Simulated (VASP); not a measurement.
Here is the system:

```cif
data_Mn2Sb2
_chemical_formula_sum 'Mn2 Sb2'
_space_group_name_H-M_alt 'P 1'
_space_group_IT_number 1
_cell_length_a 4.07941
_cell_length_b 4.07941
_cell_length_c 5.59614
_cell_angle_alpha 90.000
_cell_angle_beta 90.000
_cell_angle_gamma 120.000
loop_
_space_group_symop_operation_xyz
  'x, y, z'
loop_
_atom_site_label
_atom_site_type_symbol
_atom_site_fract_x
_atom_site_fract_y
_atom_site_fract_z
_atom_site_occupancy
Mn1 Mn 0.00000 0.00000 0.50000 1
Mn2 Mn 0.00000 0.00000 0.00000 1
Sb1 Sb 0.33333 0.66667 0.25000 1
Sb2 Sb 0.66667 0.33333 0.75000 1
```
Starting moments (μB, in the order of the record's atoms Mn Mn Sb Sb): 3.2 3.2 -0.1 -0.1.

Level of theory: PBE GGA, VASP's PBE PAW potentials (set 64) (plane waves; VASP 6.6.1). Settings: 480 eV cut-off, 8×8×6 Γ-centred mesh, first-order Methfessel-Paxton smearing of 0.10 eV, potentials Mn_pv Sb.

Each relaxation starts from this cell; other phases were not tried.

Problem. The cell is relaxed at 10 GPa. What happens?

Solution. The volume per atom goes from 20.16 to 17.75 Å³ (-12.0 %), and the cell becomes a = 3.9142 Å, b = 3.9142 Å, c = 5.3506 Å, α = 90.00°, β = 90.00°, γ = 120.00°, space group P6_3/mmc.

Failed runs are left out, and for metals the shear rows, which the mesh's noise covers.

The compound is MnSb in the NiAs type structure. It is ferromagnetic in both cells, and the moment on Mn falls from 3.2 μB in the starting cell to 2.6 μB at 10 GPa. Other spin orders were not tried.
